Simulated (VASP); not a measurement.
All values below come from PBE GGA, VASP's PBE PAW potentials (set 64) (plane waves; VASP).

VASP ran on this input.

POSCAR:
```
Hf3N4
1
   -3.3417700000     3.3417700000     3.3417700000
    3.3417700000    -3.3417700000     3.3417700000
    3.3417700000     3.3417700000    -3.3417700000
Hf N
6 8
Direct
  0.8750000000   0.2500000000   0.1250000000
  0.7500000000   0.3750000000   0.6250000000
  0.6250000000   0.7500000000   0.3750000000
  0.2500000000   0.1250000000   0.8750000000
  0.1250000000   0.8750000000   0.2500000000
  0.3750000000   0.6250000000   0.7500000000
  0.5000000000   0.0000000000   0.6336600000
  0.0000000000   0.1336600000   0.5000000000
  0.8663400000   0.8663400000   0.8663400000
  0.1336600000   0.5000000000   0.0000000000
  0.0000000000   0.6336600000   0.5000000000
  0.5000000000   0.0000000000   0.1336600000
  0.6336600000   0.5000000000   0.0000000000
  0.3663400000   0.3663400000   0.3663400000
```

### INCAR
```
SYSTEM = Hf3N4
PREC = Accurate
ENCUT = 280
EDIFF = 1E-6
NELM = 100
ALGO = Normal
LREAL = Auto
LASPH = .TRUE.
ISMEAR = -1
SIGMA = 0.05
GGA = PE
LMAXMIX = 6
LWAVE = .FALSE.
LCHARG = .FALSE.
ISIF = 3
IBRION = 2
NSW = 50
EDIFFG = -0.01
```

KPOINTS:
```
Automatic
0
Gamma
4 4 4
```

POTCAR, in this order: Hf_pv N (PBE.64 set). Program: vasp_std.

Output

**OSZICAR**
```
...
DAV:   2    -0.152609786621E+03    0.56123E+01   -0.33192E+01   972   0.235E+01    0.308E+01
DAV:   3    -0.149831618833E+03    0.27782E+01   -0.29502E+00   972   0.826E+00    0.153E+01
DAV:   4    -0.149385135814E+03    0.44648E+00   -0.12412E+00  1076   0.516E+00    0.109E+01
DAV:   5    -0.149384896660E+03    0.23915E-03   -0.56974E-02  1176   0.957E-01    0.106E+01
DAV:   6    -0.149377988501E+03    0.69082E-02   -0.10901E-01  1036   0.971E-01    0.233E+00
DAV:   7    -0.149373639085E+03    0.43494E-02   -0.13594E-02  1028   0.430E-01    0.284E+00
DAV:   8    -0.149373488495E+03    0.15059E-03   -0.45442E-04  1240   0.791E-02    0.184E+00
DAV:   9    -0.149373297088E+03    0.19141E-03   -0.16190E-03  1060   0.117E-01    0.152E-01
DAV:  10    -0.149373286622E+03    0.10466E-04   -0.82011E-05  1136   0.399E-02    0.136E-01
DAV:  11    -0.149373281260E+03    0.53619E-05   -0.36979E-05  1016   0.195E-02    0.120E-01
DAV:  12    -0.149373281716E+03   -0.45606E-06   -0.14353E-06   568   0.520E-03
   3 F= -.14937328E+03 E0= -.14937328E+03  d E =-.875651E+00
       N       E                     dE             d eps       ncg     rms          rms(c)
DAV:   1    -0.149383327064E+03   -0.10046E-01   -0.16487E-01   960   0.201E+00    0.219E+00
DAV:   2    -0.149380056029E+03    0.32710E-02   -0.13986E-02   972   0.499E-01    0.526E-01
DAV:   3    -0.149378728213E+03    0.13278E-02   -0.14057E-03   988   0.186E-01    0.263E-01
DAV:   4    -0.149378511055E+03    0.21716E-03   -0.64895E-04  1036   0.117E-01    0.232E-01
DAV:   5    -0.149378517796E+03   -0.67405E-05   -0.59572E-05  1136   0.280E-02    0.830E-02
DAV:   6    -0.149378520080E+03   -0.22845E-05   -0.58312E-05  1024   0.302E-02    0.304E-02
DAV:   7    -0.149378518020E+03    0.20606E-05   -0.24854E-05  1004   0.176E-02    0.388E-03
DAV:   8    -0.149378517618E+03    0.40143E-06   -0.10925E-06   572   0.411E-03
   4 F= -.14937852E+03 E0= -.14937851E+03  d E =-.880887E+00
       N       E                     dE             d eps       ncg     rms          rms(c)
DAV:   1    -0.149379047444E+03   -0.52942E-03   -0.15833E-02   960   0.624E-01    0.683E-01
DAV:   2    -0.149378734397E+03    0.31305E-03   -0.13514E-03   976   0.155E-01    0.164E-01
DAV:   3    -0.149378607743E+03    0.12665E-03   -0.13454E-04   984   0.576E-02    0.821E-02
DAV:   4    -0.149378588844E+03    0.18899E-04   -0.62381E-05  1044   0.364E-02    0.720E-02
DAV:   5    -0.149378591704E+03   -0.28605E-05   -0.57802E-06  1084   0.874E-03    0.255E-02
DAV:   6    -0.149378592684E+03   -0.97983E-06   -0.56391E-06   840   0.949E-03
   5 F= -.14937859E+03 E0= -.14937859E+03  d E =-.880962E+00
       N       E                     dE             d eps       ncg     rms          rms(c)
DAV:   1    -0.149455353403E+03   -0.76762E-01   -0.17012E+01   976   0.159E+01    0.269E+00
DAV:   2    -0.149473412406E+03   -0.18059E-01   -0.28285E-01  1128   0.189E+00    0.214E+00
DAV:   3    -0.149468249377E+03    0.51630E-02   -0.84666E-03  1136   0.424E-01    0.106E+00
DAV:   4    -0.149467143599E+03    0.11058E-02   -0.68029E-03  1104   0.371E-01    0.202E-01
DAV:   5    -0.149467158631E+03   -0.15033E-04   -0.93141E-04  1092   0.130E-01    0.141E-01
DAV:   6    -0.149467146641E+03    0.11991E-04   -0.47993E-05  1104   0.281E-02    0.499E-02
DAV:   7    -0.149467146228E+03    0.41258E-06   -0.89661E-06   952   0.128E-02
   6 F= -.14946715E+03 E0= -.14946714E+03  d E =-.885535E-01
       N       E                     dE             d eps       ncg     rms          rms(c)
DAV:   1    -0.149466765816E+03    0.38082E-03   -0.88080E+01   984   0.363E+01    0.639E+00
DAV:   2    -0.149573720444E+03   -0.10695E+00   -0.16681E+00  1112   0.463E+00    0.497E+00
DAV:   3    -0.149545883617E+03    0.27837E-01   -0.55468E-02  1104   0.102E+00    0.261E+00
DAV:   4    -0.149539032060E+03    0.68516E-02   -0.36768E-02  1128   0.884E-01    0.516E-01
DAV:   5    -0.149539165604E+03   -0.13354E-03   -0.54435E-03  1092   0.312E-01    0.338E-01
DAV:   6    -0.149539089535E+03    0.76069E-04   -0.24162E-04  1112   0.666E-02    0.888E-02
DAV:   7    -0.149539087303E+03    0.22321E-05   -0.58338E-05  1112   0.293E-02    0.142E-02
DAV:   8    -0.149539087384E+03   -0.81185E-07   -0.19177E-06   644   0.634E-03
   7 F= -.14953909E+03 E0= -.14953909E+03  d E =-.160495E+00
       N       E                     dE             d eps       ncg     rms          rms(c)
DAV:   1    -0.149539551758E+03   -0.46446E-03   -0.19896E+00   984   0.545E+00    0.967E-01
DAV:   2    -0.149541741674E+03   -0.21899E-02   -0.31746E-02  1152   0.634E-01    0.749E-01
DAV:   3    -0.149541172327E+03    0.56935E-03   -0.75389E-04  1124   0.132E-01    0.389E-01
DAV:   4    -0.149541034155E+03    0.13817E-03   -0.79125E-04  1088   0.128E-01    0.527E-02
DAV:   5    -0.149541034015E+03    0.14012E-06   -0.11342E-04  1092   0.457E-02    0.400E-02
DAV:   6    -0.149541031924E+03    0.20914E-05   -0.45086E-06   948   0.859E-03    0.227E-02
DAV:   7    -0.149541032007E+03   -0.83543E-07   -0.57486E-07   556   0.355E-03
   8 F= -.14954103E+03 E0= -.14954103E+03  d E =-.162439E+00
       N       E                     dE             d eps       ncg     rms          rms(c)
DAV:   1    -0.149557470281E+03   -0.16438E-01   -0.11969E+00   960   0.544E+00    0.578E+00
DAV:   2    -0.149536484789E+03    0.20985E-01   -0.93761E-02   976   0.128E+00    0.141E+00
DAV:   3    -0.149527608508E+03    0.88763E-02   -0.93711E-03   980   0.478E-01    0.725E-01
DAV:   4    -0.149526100579E+03    0.15079E-02   -0.42465E-03  1040   0.300E-01    0.603E-01
DAV:   5    -0.149526050884E+03    0.49695E-04   -0.30046E-04  1196   0.648E-02    0.295E-01
DAV:   6    -0.149526021501E+03    0.29384E-04   -0.16254E-04  1020   0.548E-02    0.481E-02
DAV:   7    -0.149526011654E+03    0.98467E-05   -0.68055E-05  1012   0.305E-02    0.144E-02
DAV:   8    -0.149526011456E+03    0.19815E-06   -0.63503E-06   932   0.888E-03
   9 F= -.14952601E+03 E0= -.14952601E+03  d E =0.150206E-01
       N       E                     dE             d eps       ncg     rms          rms(c)
DAV:   1    -0.149561837273E+03   -0.35826E-01   -0.74884E-01   960   0.430E+00    0.453E+00
DAV:   2    -0.149548646125E+03    0.13191E-01   -0.57304E-02   976   0.101E+00    0.112E+00
DAV:   3    -0.149543131260E+03    0.55149E-02   -0.59282E-03   980   0.382E-01    0.569E-01
DAV:   4    -0.149542246172E+03    0.88509E-03   -0.26137E-03  1040   0.236E-01    0.483E-01
DAV:   5    -0.149542251873E+03   -0.57008E-05   -0.23611E-04  1140   0.553E-02    0.170E-01
DAV:   6    -0.149542253581E+03   -0.17085E-05   -0.20264E-04  1036   0.558E-02    0.494E-02
DAV:   7    -0.149542244671E+03    0.89107E-05   -0.85588E-05  1024   0.324E-02    0.813E-03
DAV:   8    -0.149542243555E+03    0.11154E-05   -0.44183E-06   892   0.768E-03    0.820E-03
DAV:   9    -0.149542243453E+03    0.10215E-06   -0.19196E-07   528   0.203E-03
  10 F= -.14954224E+03 E0= -.14954224E+03  d E =-.121145E-02
       N       E                     dE             d eps       ncg     rms          rms(c)
DAV:   1    -0.149542244607E+03   -0.10516E-05   -0.21714E-05   968   0.231E-02    0.257E-02
DAV:   2    -0.149542244107E+03    0.49953E-06   -0.14471E-06   504   0.527E-03
  11 F= -.14954224E+03 E0= -.14954224E+03  d E =-.121210E-02
       N       E                     dE             d eps       ncg     rms          rms(c)
DAV:   1    -0.149542249394E+03   -0.47873E-05   -0.82758E-04   960   0.143E-01    0.157E-01
DAV:   2    -0.149542232522E+03    0.16872E-04   -0.64768E-05   992   0.339E-02    0.395E-02
DAV:   3    -0.149542225502E+03    0.70197E-05   -0.72639E-06   980   0.133E-02    0.202E-02
DAV:   4    -0.149542223773E+03    0.17297E-05   -0.27626E-06   668   0.798E-03    0.157E-02
DAV:   5    -0.149542223090E+03    0.68264E-06   -0.30517E-07   480   0.250E-03
  12 F= -.14954222E+03 E0= -.14954222E+03  d E =-.119108E-02
```

File OUTCAR:
```
------------------------ aborting loop because EDIFF is reached ----------------------------------------
  FORCE on cell =-STRESS in cart. coord.  units (eV):
  Direction    XX          YY          ZZ          XY          YZ          ZX
  --------------------------------------------------------------------------------------
  Total       -0.1322700     -0.1322700     -0.1322700      0.0000000      0.0000000      0.0000000
  in kB       -1.5349476     -1.5349476     -1.5349476      0.0000000      0.0000000      0.0000000
  external PRESSURE =      -1.5349476 kB  Pullay stress =       0.0000000 kB
  volume of cell :      138.06
      direct lattice vectors                 reciprocal lattice vectors
    -3.255913257  3.255913257  3.255913257     0.000000000  0.153566745  0.153566745
     3.255913257 -3.255913257  3.255913257     0.153566745  0.000000000  0.153566745
     3.255913257  3.255913257 -3.255913257     0.153566745  0.153566745  0.000000000
 POSITION                                       TOTAL-FORCE (eV/Angst)
 -----------------------------------------------------------------------------------
     -1.62796      2.44193      3.25591        -0.000000     -0.000000      0.000000
      0.81398      3.25591      1.62796        -0.000000     -0.000000      0.000000
      1.62796      0.81398      3.25591        -0.000000     -0.000000      0.000000
      2.44193      3.25591     -1.62796        -0.000000     -0.000000      0.000000
      3.25591     -1.62796      2.44193        -0.000000     -0.000000      0.000000
      3.25591      1.62796      0.81398        -0.000000     -0.000000      0.000000
      0.47539      3.73130     -0.47539         0.004967      0.004967     -0.004967
      2.10334      1.15257     -1.15257         0.004967     -0.004967      0.004967
      2.78053      2.78053      2.78053        -0.004967     -0.004967     -0.004967
      1.15257     -1.15257      2.10334        -0.004967      0.004967      0.004967
      3.73130     -0.47539      0.47539         0.004967     -0.004967      0.004967
     -1.15257      2.10334      1.15257         0.004967      0.004967     -0.004967
     -0.47539      0.47539      3.73130        -0.004967      0.004967      0.004967
      1.15257      1.15257      1.15257        -0.004967     -0.004967     -0.004967
 -----------------------------------------------------------------------------------
    total drift:                                0.000002      0.000002      0.000002
  FREE ENERGIE OF THE ION-ELECTRON SYSTEM (eV)
  ---------------------------------------------------
  free  energy   TOTEN  =      -149.5422230901 eV

  energy  without entropy=     -149.5422219553  energy(sigma->0) =     -149.54222252

 reached required accuracy - stopping structural energy minimisation
```
(Selected blocks of OUTCAR.)

### CONTCAR
```
Hf3N4
   1.00000000000000
    -3.2559132572640745    3.2559132572640745    3.2559132572640745
     3.2559132572640745   -3.2559132572640745    3.2559132572640745
     3.2559132572640745    3.2559132572640745   -3.2559132572640745
  Hf              N
     6     8
Direct
     0.8750000000000000    0.2500000000000000    0.1250000000000000
     0.7500000000000000    0.3750000000000000    0.6250000000000000
     0.6250000000000000    0.7500000000000000    0.3750000000000000
     0.2500000000000000    0.1250000000000000    0.8750000000000000
     0.1250000000000000    0.8750000000000000    0.2500000000000000
     0.3750000000000000    0.6250000000000000    0.7500000000000000
     0.5000000000000000    0.0000000000000000    0.6460073319306106
     0.0000000000000000    0.1460073319306106    0.5000000000000000
     0.8539926680693894    0.8539926680693894    0.8539926680693894
     0.1460073319306106    0.5000000000000000    0.0000000000000000
     0.0000000000000000    0.6460073319306106    0.5000000000000000
     0.5000000000000000    0.0000000000000000    0.1460073319306106
     0.6460073319306106    0.5000000000000000    0.0000000000000000
     0.3539926680693893    0.3539926680693893    0.3539926680693893
```

At this cut-off the stress carries a Pulay error, which pulls relaxed volumes low.  Energy and stress use the plane-wave basis of the starting cell.

The structure comes from a computed database's Hf3N4 entry, a phase known from measurement. This run relaxes it. Symmetry was kept, so distortions that lower it aren't found. The run is one of a series of settings (EDIFFG = -0.01, ENCUT = 280, IBRION = 2, ISIF = 3, NSW = 50, KPOINTS 4×4×4 Γ-centred mesh against the base run), some of them coarse on purpose.
